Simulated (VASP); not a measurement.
OSZICAR of a VASP run on NaBr (rock salt):

OSZICAR:
```
       N       E                     dE             d eps       ncg     rms          rms(c)
DAV:   1     0.830314703079E+02    0.83031E+02   -0.63166E+03   781   0.993E+02
DAV:   2     0.102117129317E+01   -0.82010E+02   -0.76982E+02   831   0.239E+02
DAV:   3    -0.611046895482E+01   -0.71316E+01   -0.70901E+01   932   0.737E+01
DAV:   4    -0.624620500598E+01   -0.13574E+00   -0.13562E+00   857   0.115E+01
DAV:   5    -0.624820647832E+01   -0.20015E-02   -0.20013E-02   887   0.138E+00    0.166E+00
RMM:   6    -0.612682786068E+01    0.12138E+00   -0.14896E-01   778   0.209E+00    0.100E+00
RMM:   7    -0.611677397778E+01    0.10054E-01   -0.13455E-01   774   0.182E+00    0.568E-01
RMM:   8    -0.612077517617E+01   -0.40012E-02   -0.79503E-03   785   0.102E+00    0.218E-01
RMM:   9    -0.611972260409E+01    0.10526E-02   -0.16635E-03   815   0.375E-01    0.650E-02
RMM:  10    -0.611975416848E+01   -0.31564E-04   -0.41639E-04   866   0.185E-01    0.157E-02
RMM:  11    -0.611976871795E+01   -0.14549E-04   -0.89939E-05   744   0.853E-02    0.112E-02
RMM:  12    -0.611976937757E+01   -0.65962E-06   -0.15839E-05   651   0.374E-02
   1 F= -.61197694E+01 E0= -.61197694E+01  d E =-.611977E+01
```

Problem. Which electronic solver shows in the log?

Solution. It is blocked Davidson (ALGO = Normal, or the opening steps of other solvers) and then RMM-DIIS (ALGO = Fast or VeryFast). The INCAR had ALGO = Fast.

Problem. Can the final energy be trusted as converged?

Solution. The run converged. It stopped with EDIFF = 1E-5, NELM = 100, NSW = 20 and EDIFFG = -0.03 after 1 ionic step (PBE GGA, plane waves, VASP's PBE PAW potentials (set 64)).

The compound is NaBr in the rock salt structure. It was relaxed first.
